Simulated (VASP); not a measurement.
Input:

```yaml
crystal:
  lattice:
    - [0.00000, 2.57283, 2.57283]
    - [2.57283, 0.00000, 2.57283]
    - [2.57283, 2.57283, 0.00000]
  atoms:
    - { symbol: Eu, position: [0.00000, 0.00000, 0.00000] }
    - { symbol: O, position: [0.50000, 0.50000, 0.50000] }
```

Calculation: PBE GGA, VASP's PBE PAW potentials (set 64) (plane waves; VASP 6.6.1). Numerical set-up: 400 eV cut-off, 9×9×9 Γ-centred mesh, Fermi-Dirac smearing of 0.14 eV, potentials Eu O.

At this cut-off the stress carries a Pulay error, which pulls relaxed volumes low. The run has a spin-polarised start. Other spin orders were not tried in this run.

Task: What does the run give for the cell moment, energy per atom (σ→0), pressure, band gap (on the k-mesh) with the smallest direct gap where there is one?

Result: 
| Item | Result |
|---|---|
| band gap (on the k-mesh) | none (metal, semimetal or under 0.01 eV) |
| cell moment | 6.93 μB |
| energy per atom (σ→0) | -11.003 eV/atom |
| pressure | -8.25 GPa |

Task: Give the moment on each site (PAW-sphere projection).

Result: 
```json
[
 {"site": "Eu1", "moment (μB)": "6.56"},
 {"site": "O2", "moment (μB)": "-0.09"}
]
```

The total energy has no meaning by itself: only energy differences between runs with the same potentials and settings are physical.

The structure comes from a computed database's EuO entry; how it stands against other phases isn't given here. The cell was not relaxed at this level.
